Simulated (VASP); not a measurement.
A run of VASP 6.6.1 is set up as follows.

File INCAR:

```
PREC = Accurate
ENCUT = 600
EDIFF = 1E-6
ISMEAR = -1
SIGMA = 0.08
LREAL = False
LASPH = True
NELM = 80
ALGO = Normal
ISIF = 3
LWAVE = False
LCHARG = False
GGA = PE
IBRION = 2
NSW = 60
EDIFFG = -0.005
PSTRESS = 720.0
```

KPOINTS

```
regular mesh
0
Gamma
  17 17 17
```

POSCAR

```
P
1.0
    2.1789369473      0.0000000000      0.0000000000
    0.0000000000      2.1789369473      0.0000000000
    0.0000000000      0.0000000000      2.1789369473
P
1
Direct
    0.0000000000      0.0000000000      0.0000000000
```

Potentials or basis: VASP PAW PBE potentials, release 64 (P).

The run is started by

```bash
$ cat potpaw_PBE.64/P/POTCAR > POTCAR
$ mpirun -np 1 vasp_std > vasp.out
```

**Question.** What does it give for the space group after relaxing (to 0.05 Å)?

**Answer.** Pm-3m (No. 221).

**Question.** Estimate the band gap on the k mesh.

**Answer.** None (metal or under the smearing width).

The path:
```tsv
step	energy change (eV)	largest force (eV/Å)	pressure (GPa)	volume (Å³)
1	0.0000	0.0000	82.97	10.35
2	-0.4370	0.0000	47.25	11.44
3	-0.1432	0.0000	71.85	10.64
4	-0.1405	0.0000	72.01	10.64
```

Caveat: the cell is relaxed towards a set pressure, so the enthalpy falls and the energy may rise.

The PBE cell relaxation behind this took 20 s of wall time on one MPI rank of Intel Xeon Platinum 8175M (Skylake/Cascade Lake). The host was shared with other jobs, which can slow a run.
